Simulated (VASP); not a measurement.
# Nb5Au in VASP: single point with PBE

Aim: the single point of Nb5Au with PBE.

Everything below comes from runs of VASP 6.6.1. Logs are shortened: lines on timing, memory, paths and dates and some standing lists are left out, and cuts for length are marked.

## 1. The cell of the first run

The cell holds a slab with vacuum, 6 atoms: a = 2.858 Å, b = 2.858 Å, c = 28.334 Å, α = 90.00°, β = 90.00°, γ = 70.53°.

## 2. Single point, PBE

File INCAR:

```
PREC = Accurate ; ENCUT = 520
EDIFF = 1E-7 ; ISMEAR = -1
SIGMA = 0.1 ; LREAL = F
LASPH = T ; NELM = 80
ALGO = Normal ; ISIF = 2
LWAVE = F ; LCHARG = F
LDIPOL = T ; IDIPOL = 3
DIPOL = 0.5 0.5 0.499 ; GGA = PE
NBANDS = 47
```

File KPOINTS:

```
regular mesh
0
Gamma
  10 10 1
```

File POSCAR:

```
Nb5Au
1.0
    2.3334523779     -1.6500000000      0.0000000000
    2.3334523779      1.6500000000      0.0000000000
    0.0000000000      0.0000000000     28.3338095117
Nb Au
5 1
Direct
    0.0000000000      0.0000000000      0.2929362533
    0.5000000000      0.5000000000      0.3752920120
    0.0000000000      0.0000000000      0.4576477706
    0.5000000000      0.5000000000      0.5407222179
    0.0000000000      0.0000000000      0.6219158919
    0.5000000000      0.5000000000      0.7029491295
```

Potentials or basis: VASP PAW PBE potentials, release 64 (Nb_sv, Au).

Command:

```sh
$ cat potpaw_PBE.64/Nb_sv/POTCAR potpaw_PBE.64/Au/POTCAR > POTCAR
$ mpirun -np 1 vasp_std > vasp.out
```

OUTCAR:

```text
PREC = Accurate
   ENCUT = 520
   EDIFF = 1E-7
   ISMEAR = -1
   LREAL = F
   LASPH = T
   NELM = 80
   ISIF = 2
   GGA = PE

 ion  position               nearest neighbor table
   1  0.000  0.000  0.293-   2 2.86   2 2.86
   2  0.500  0.500  0.375-   3 2.86   3 2.86   1 2.86   1 2.86
   3  0.000  0.000  0.458-   2 2.86   2 2.86   4 2.87   4 2.87
   4  0.500  0.500  0.541-   5 2.83   5 2.83   3 2.87   3 2.87
   5  0.000  0.000  0.622-   6 2.83   6 2.83   4 2.83   4 2.83   6 3.27   6 3.27
   6  0.500  0.500  0.703-   5 2.83   5 2.83   5 3.27   5 3.27

  LATTYP: Found a base centered orthorhombic cell.
 ALAT       =     3.3000000000
 B/A-ratio  =     1.4142135624
 C/A-ratio  =     8.5860028823

  Lattice vectors:

 A1 = (  -2.3334523779,  -1.6500000000,   0.0000000000)
 A2 = (   2.3334523779,  -1.6500000000,   0.0000000000)
 A3 = (   0.0000000000,   0.0000000000,  28.3338095117)

Analysis of symmetry for initial positions (statically):
=====================================================================
 Subroutine PRICEL returns:
 Original cell was already a primitive cell.

 Routine SETGRP: Setting up the symmetry group for a
 base centered orthorhombic supercell.

 Subroutine GETGRP returns: Found  4 space group operations
 (whereof  4 operations were pure point group operations)
 out of a pool of  8 trial point group operations.

The static configuration has the point symmetry C_2v.

Analysis of symmetry for dynamics (positions and initial velocities):
=====================================================================
 Subroutine PRICEL returns:
 Original cell was already a primitive cell.

 Routine SETGRP: Setting up the symmetry group for a
 base centered orthorhombic supercell.

 Subroutine GETGRP returns: Found  4 space group operations
 (whereof  4 operations were pure point group operations)
 out of a pool of  8 trial point group operations.

The dynamic configuration has the point symmetry C_2v.

 Subroutine INISYM returns: Found  4 space group operations
 (whereof  4 operations are pure point group operations),
 and found     1 'primitive' translations

----------------------------------------------------------------------------------------

                                     Primitive cell

  volume of cell :     218.1815

  direct lattice vectors                    reciprocal lattice vectors
     2.333452378 -1.650000000  0.000000000     0.214274782 -0.303030303  0.000000000
     2.333452378  1.650000000  0.000000000     0.214274782  0.303030303  0.000000000
     0.000000000  0.000000000 28.333809512     0.000000000  0.000000000  0.035293524

  length of vectors
     2.857883832  2.857883832 28.333809512     0.371134810  0.371134810  0.035293524

  position of ions in fractional coordinates (direct lattice)
     0.000000000  0.000000000  0.292936253
     0.500000000  0.500000000  0.375292012
     0.000000000  0.000000000  0.457647771
     0.500000000  0.500000000  0.540722218
     0.000000000  0.000000000  0.621915892
     0.500000000  0.500000000  0.702949129

  ion indices of the primitive-cell ions
   primitive index   ion index
                 1           1
                 2           2
                 3           3
                 4           4
                 5           5
                 6           6

----------------------------------------------------------------------------------------

 KPOINTS: regular mesh

Automatic generation of k-mesh.
 Grid dimensions read from file:
 generate k-points for:   10   10    1

 Generating k-lattice:

  Cartesian coordinates                     Fractional coordinates (reciprocal lattice)
     0.021427478 -0.030303030  0.000000000     0.100000000  0.000000000  0.000000000
     0.021427478  0.030303030  0.000000000     0.000000000  0.100000000  0.000000000
     0.000000000  0.000000000  0.035293524     0.000000000  0.000000000  1.000000000

  Length of vectors
     0.037113481  0.037113481  0.035293524

  Shift w.r.t. Gamma in fractional coordinates (k-lattice)
     0.000000000  0.000000000  0.000000000

 Subroutine IBZKPT returns following result:
 ===========================================

 Found     31 irreducible k-points:

 Following reciprocal coordinates:
            Coordinates               Weight
  0.000000  0.000000  0.000000      1.000000
  0.100000  0.000000  0.000000      4.000000
  0.200000  0.000000  0.000000      4.000000
  0.300000  0.000000  0.000000      4.000000
  0.400000  0.000000  0.000000      4.000000
  0.500000  0.000000  0.000000      2.000000
[... 16 lines left out ...]
  0.300000  0.300000  0.000000      2.000000
  0.400000  0.300000  0.000000      4.000000
 [... further k-points ...]
   k-points           NKPTS =     31   k-points in BZ     NKDIM =     31   number of bands    NBANDS=     47
   number of dos      NEDOS =    301   number of ions     NIONS =      6
   total plane-waves  NPLWV = 124416
   dimension x,y,z NGX =    24 NGY =   24 NGZ =  216
   dimension x,y,z NGXF=    48 NGYF=   48 NGZF=  432
   ions per type =               5   1
   NGX,Y,Z   is equivalent  to a cutoff of  13.96, 13.96, 12.67 a.u.
   NGXF,Y,Z  is equivalent  to a cutoff of  27.92, 27.92, 25.35 a.u.
 SYSTEM =  unknown system
   PREC   = accura    normal or accurate (medium, high low for compatibility)
   ISTART =      0    job   : 0-new  1-cont  2-samecut
   ICHARG =      2    charge: 1-file 2-atom 10-const
   ISPIN  =      1    spin polarized calculation?
   LNONCOLLINEAR =      F non collinear calculations
   LSORBIT =      F    spin-orbit coupling
   LASPH  =      T    aspherical Exc in radial PAW
   ENCUT  =  520.0 eV  38.22 Ry    6.18 a.u.   5.31  5.31 52.68*2*pi/ulx,y,z
   NELM   =     80;   NELMIN=  2; NELMDL= -5     # of ELM steps
   EDIFF  = 0.1E-06   stopping-criterion for ELM
   LREAL  =      F    real-space projection
   EDIFFG = 0.1E-05   stopping-criterion for IOM
   NSW    =      0    number of steps for IOM
   IBRION =     -1    ionic relax: 0-MD 1-quasi-New 2-CG
   NFREE  =      0    steps in history (QN), initial steepest desc. (CG)
   ISIF   =      2    stress and relaxation
   ISYM   =      2    0-nonsym 1-usesym 2-fastsym
   POTIM  = 0.5000    time-step for ionic-motion
   TEBEG  =    0.0;   TEEND  =   0.0 temperature during run
   PSTRESS=    0.0 pullay stress
   NELECT =      76.0000    total number of electrons
   NUPDOWN=      -1.0000    fix difference up-down
   EMIN   =  10.00;   EMAX   =-10.00  energy-range for DOS
   EFERMI =   0.00;   METHOD = LEGACY
   ISMEAR =    -1;   SIGMA  =   0.10  broadening in eV -4-tet -1-fermi 0-gaus
   EFERMI_NEDOS =   21; number of points for ismear=-14 and -15
   IALGO  =     38    algorithm
   IMIX   =      4    mixing-type and parameters
     AMIX     =   0.40;   BMIX     =  1.00
     AMIX_MAG =   1.60;   BMIX_MAG =  1.00
  volume/ion in A,a.u.               =      36.36       245.39
  Fermi-wavevector in a.u.,A,eV,Ry     =   1.151879  2.176735 18.052544  1.326825
  Thomas-Fermi vector in A             =   2.288533
   LORBIT       =      0    0 simple, 1 ext, 2 COOP (PROOUT), +10 PAW based schemes
   GGA     = PE    functional components
   LHFCALC =     F    Hartree Fock is set to
   AEXX    =    0.0000 exact exchange contribution
   IVDW    =     0    specifies the selected vdW correction
   LEPSILON=     F    determine dielectric tensor
   LRPA    =     F    only Hartree local field effects (RPA)
 non-spin polarized calculation
  energy-cutoff  :      520.00
  volume of cell :      218.18
 maximum number of plane-waves:      5928
 NGX is ok and might be reduce to    24
   NGX = 11   NGY = 11   NGZ =105

 dipolmoment           0.000000      0.000000      0.000684 electrons x Angstroem

 number of electron      76.0000000 magnetization

 dipolmoment           0.000000      0.000000     -0.004526 electrons x Angstroem

 Free energy of the ion-electron system (eV)
  ---------------------------------------------------
  ext. energy  EPLUGINS =         0.00000000
  ---------------------------------------------------
  free energy    TOTEN  =       -53.16415280 eV

  energy without entropy =      -52.90722104  energy(sigma->0) =      -53.03568692

 E-fermi :   3.2020     XC(G=0):  -6.8428

 val. band max:        3.1966022451   @ k =   0.5000   0.3000   0.0000
 cond. band min:       3.2123051109   @ k =  -0.4000   0.3000   0.0000
 fundamental gap:      0.0157028658
 Fermi energy:         3.2020054093

 k-point     1 :       0.0000    0.0000    0.0000
  band No.  band energies     occupation
      1     -51.5669      2.00000
      2     -51.4231      2.00000
      3     -51.1630      2.00000
      4     -51.0639      2.00000
      5     -50.9718      2.00000
      6     -27.9390      2.00000
[... 39 lines left out ...]
     46       5.8317      0.00000
     47       5.8424      0.00000

 k-point     2 :       0.1000    0.0000    0.0000
  band No.  band energies     occupation
      1     -51.5545      2.00000
      2     -51.4104      2.00000
      3     -51.1486      2.00000
      4     -51.0530      2.00000
      5     -50.9639      2.00000
      6     -27.9114      2.00000
[... 39 lines left out ...]
     46       5.6674      0.00000
     47       5.8323      0.00000

 k-point     3 :       0.2000    0.0000    0.0000
  band No.  band energies     occupation
      1     -51.5217      2.00000
      2     -51.3769      2.00000
      3     -51.1099      2.00000
      4     -51.0244      2.00000
      5     -50.9441      2.00000
      6     -27.8463      2.00000
[... 39 lines left out ...]
     46       5.7012      0.00000
     47       5.7831      0.00000

 k-point     4 :       0.3000    0.0000    0.0000
  band No.  band energies     occupation
      1     -51.4809      2.00000
      2     -51.3350      2.00000
      3     -51.0597      2.00000
      4     -50.9886      2.00000
      5     -50.9215      2.00000
      6     -27.8313      2.00000
[... 939 lines left out ...]
     46       5.9048      0.00000
     47       6.5982      0.00000

 k-point    23 :       0.3000    0.3000    0.0000
  band No.  band energies     occupation
      1     -51.4279      2.00000
      2     -51.2834      2.00000
      3     -51.0152      2.00000
      4     -50.9302      2.00000
      5     -50.8504      2.00000
      6     -27.7500      2.00000
[... 39 lines left out ...]
     46       5.4377      0.00000
     47       5.5278      0.00000

 k-point    24 :       0.4000    0.3000    0.0000
  band No.  band energies     occupation
      1     -51.3985      2.00000
      2     -51.2536      2.00000
      3     -50.9820      2.00000
      4     -50.9028      2.00000
      5     -50.8283      2.00000
      6     -27.8991      2.00000
[... 39 lines left out ...]
     46       6.1120      0.00000
     47       6.4713      0.00000

 [... further k-points ...]

------------------------ aborting loop because EDIFF is reached ----------------------------------------

 vacuum level on the upper side and lower side of the slab       (xc-potential included)        -0.059         0.045

  FORCE on cell =-STRESS in cart. coord.  units (eV):
  Direction    XX          YY          ZZ          XY          YZ          ZX
  --------------------------------------------------------------------------------------
  -------------------------------------------------------------------------------------
  Total       -2.8402492     -0.9168894     -0.7763825      0.0000000      0.0000000      0.0000000
  in kB      -20.8568719     -6.7330163     -5.7012285      0.0000000      0.0000000      0.0000000
  external PRESSURE =     -11.0970389 kB  Pullay stress =       0.0000000 kB

 VOLUME and BASIS-vectors are now :
 -----------------------------------------------------------------------------
  energy-cutoff  :      520.00
  volume of cell :      218.18
      direct lattice vectors                 reciprocal lattice vectors
     2.333452378 -1.650000000  0.000000000     0.214274782 -0.303030303  0.000000000
     2.333452378  1.650000000  0.000000000     0.214274782  0.303030303  0.000000000
     0.000000000  0.000000000 28.333809512     0.000000000  0.000000000  0.035293524

 POSITION                                       TOTAL-FORCE (eV/Angst)
 -----------------------------------------------------------------------------------
      0.00000      0.00000      8.30000        -0.000000      0.000000      0.336800
      2.33345      0.00000     10.63345        -0.000000      0.000000     -0.413051
      0.00000      0.00000     12.96690        -0.000000      0.000000      0.091435
      2.33345      0.00000     15.32072         0.000000      0.000000     -0.001530
      0.00000      0.00000     17.62125         0.000000      0.000000     -0.001290
      2.33345      0.00000     19.91723        -0.000000      0.000000     -0.012363
 -----------------------------------------------------------------------------------
    total drift:                               -0.000000     -0.000000      0.000353

  FREE ENERGIE OF THE ION-ELECTRON SYSTEM (eV)
  ---------------------------------------------------
  free  energy   TOTEN  =       -53.1641528008 eV

  energy  without entropy=      -52.9072210374  energy(sigma->0) =      -53.03568692

 vacuum level on the upper side and lower side of the slab         7.648         7.755
```

Wall time 15 min (1 thread of AMD EPYC 7R13 (Zen 3), shared host); peak memory 0.46 GiB.

What came out:

| Property | Result |
| --- | --- |
| Free energy | -53.1642 eV |
| Largest force | 0.413 eV/Å |
| Band gap on the k mesh | zero (bands 38 and 39 overlap by 1.43 eV) |

Forces in eV/Å, atoms in the order of the input:
```
Nb   0.000  0.000  0.337
Nb   0.000  0.000 -0.413
Nb   0.000  0.000  0.091
Nb   0.000  0.000 -0.002
Nb   0.000  0.000 -0.001
Au   0.000  0.000 -0.012
```

Levels at points of the mesh, in eV from the Fermi level:
```
           k point  band 35  band 36  band 37  band 38  band 39  band 40  band 41  band 42
(0.00, 0.00, 0.00)    -0.41    -0.35    -0.08     0.11     0.14     0.25     0.61     0.80
(0.50, 0.00, 0.00)    -1.28    -0.56     0.15     0.21     1.03     1.32     1.97     2.64
(0.50, 0.50, 0.00)    -0.53    -0.30     0.87     1.06     1.64     1.88     2.46     2.61
```

Caveat: spin-orbit coupling is left out, which moves the levels of the heavy elements.
